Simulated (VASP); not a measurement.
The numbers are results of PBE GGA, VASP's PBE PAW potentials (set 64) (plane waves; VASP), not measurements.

The input files of a VASP run:

**INCAR**
```
SYSTEM=InP
PREC=Accurate; ENCUT=400; LREAL=.FALSE.
LASPH=.TRUE.
EDIFF=1E-6; NELM=100; ALGO=Normal
LMAXMIX=4
ISMEAR=0; SIGMA=0.05
GGA=PE
IBRION=2; NSW=60; ISIF=3
EDIFFG=-0.01
LWAVE=.FALSE.; LCHARG=.FALSE.
```

File KPOINTS:
```
Automatic mesh
0
Gamma
7 7 7
0 0 0
```

### POSCAR
```
InP
1
   -0.0000000000     2.9779739866     2.9779739866
    2.9779739866     0.0000000000     2.9779739866
    2.9779739866     2.9779739866     0.0000000000
In P
1 1
Direct
  0.0000000000   0.0000000000   0.0000000000
  0.2500000000   0.2500000000   0.2500000000
```

POTCAR, in this order: In_d P (PBE.64 set). Program: vasp_std.

Output of the run:

**OUTCAR**
```
 ion  position               nearest neighbor table
   1  0.000  0.000  0.000-   2 2.58   2 2.58   2 2.58   2 2.58
   2  0.250  0.250  0.250-   1 2.58   1 2.58   1 2.58   1 2.58
  LATTYP: Found a face centered cubic cell.
 ALAT       =     5.9559479732
 Subroutine PRICEL returns:
 Original cell was already a primitive cell.
 Subroutine GETGRP returns: Found 24 space group operations
The static configuration has the point symmetry T_d .
The dynamic configuration has the point symmetry T_d .
 Subroutine INISYM returns: Found 24 space group operations
 Subroutine IBZKPT returns following result:
 Found     20 irreducible k-points:

 Following reciprocal coordinates:
            Coordinates               Weight
  0.000000  0.000000  0.000000      1.000000
  0.142857  0.000000  0.000000      8.000000
  0.285714  0.000000  0.000000      8.000000
  0.428571  0.000000  0.000000      8.000000
  0.142857  0.142857  0.000000      6.000000
  0.285714  0.142857  0.000000     24.000000
  0.428571  0.142857  0.000000     24.000000
 -0.428571  0.142857  0.000000     24.000000
 -0.285714  0.142857  0.000000     24.000000
 -0.142857  0.142857  0.000000     12.000000
  0.285714  0.285714  0.000000      6.000000
  0.428571  0.285714  0.000000     24.000000
 -0.428571  0.285714  0.000000     24.000000
 -0.285714  0.285714  0.000000     12.000000
  0.428571  0.428571  0.000000      6.000000
 -0.428571  0.428571  0.000000     12.000000
  0.428571  0.285714  0.142857     24.000000
 -0.428571  0.285714  0.142857     48.000000
 -0.428571  0.428571  0.142857     24.000000
 -0.285714  0.428571  0.142857     24.000000
   k-points           NKPTS =     20   k-points in BZ     NKDIM =     20   number of bands    NBANDS=     13
   number of dos      NEDOS =    301   number of ions     NIONS =      2
   total plane-waves  NPLWV =  21952
   dimension x,y,z NGX =    28 NGY =   28 NGZ =   28
...
```

**OSZICAR**
```
       N       E                     dE             d eps       ncg     rms          rms(c)
DAV:   1     0.101374326637E+03    0.10137E+03   -0.74363E+03   520   0.121E+03
DAV:   2    -0.153027566693E+01   -0.10290E+03   -0.10040E+03   550   0.294E+02
DAV:   3    -0.859790952893E+01   -0.70676E+01   -0.70140E+01   665   0.852E+01
DAV:   4    -0.879872528092E+01   -0.20082E+00   -0.20070E+00   656   0.160E+01
DAV:   5    -0.880672773240E+01   -0.80025E-02   -0.80023E-02   729   0.265E+00    0.527E+00
DAV:   6    -0.842529099477E+01    0.38144E+00   -0.74715E-01   765   0.150E+01    0.325E+00
DAV:   7    -0.840192748330E+01    0.23364E-01   -0.18614E-01   708   0.358E+00    0.120E+00
DAV:   8    -0.840238317996E+01   -0.45570E-03   -0.15239E-02   657   0.177E+00    0.334E-01
DAV:   9    -0.840316417158E+01   -0.78099E-03   -0.22812E-03   648   0.688E-01    0.191E-01
DAV:  10    -0.840320927736E+01   -0.45106E-04   -0.20007E-04   711   0.122E-01    0.132E-01
DAV:  11    -0.840326174436E+01   -0.52467E-04   -0.36486E-05   600   0.449E-02    0.496E-02
DAV:  12    -0.840327877272E+01   -0.17028E-04   -0.47186E-05   606   0.113E-01    0.212E-02
DAV:  13    -0.840327903343E+01   -0.26071E-06   -0.21715E-06   549   0.146E-02
   1 F= -.84032790E+01 E0= -.84032790E+01  d E =-.840328E+01
```

### OUTCAR
```
------------------------ aborting loop because EDIFF is reached ----------------------------------------
  FORCE on cell =-STRESS in cart. coord.  units (eV):
  Direction    XX          YY          ZZ          XY          YZ          ZX
  --------------------------------------------------------------------------------------
  Total        0.0087453      0.0087453      0.0087453     -0.0000000      0.0000000     -0.0000000
  in kB        0.2652726      0.2652726      0.2652726     -0.0000000      0.0000000     -0.0000000
  external PRESSURE =       0.2652726 kB  Pullay stress =       0.0000000 kB
  volume of cell :       52.82
      direct lattice vectors                 reciprocal lattice vectors
     0.000000000  2.977973987  2.977973987    -0.167899385  0.167899385  0.167899385
     2.977973987  0.000000000  2.977973987     0.167899385 -0.167899385  0.167899385
     2.977973987  2.977973987  0.000000000     0.167899385  0.167899385 -0.167899385
  FREE ENERGIE OF THE ION-ELECTRON SYSTEM (eV)
  ---------------------------------------------------
  free  energy   TOTEN  =        -8.4032790334 eV

  energy  without entropy=       -8.4032790334  energy(sigma->0) =       -8.40327903

 reached required accuracy - stopping structural energy minimisation
```
(Selected blocks of OUTCAR.)

The compound is InP in the zinc blende structure. It was relaxed first. The start is the result of an earlier pass.
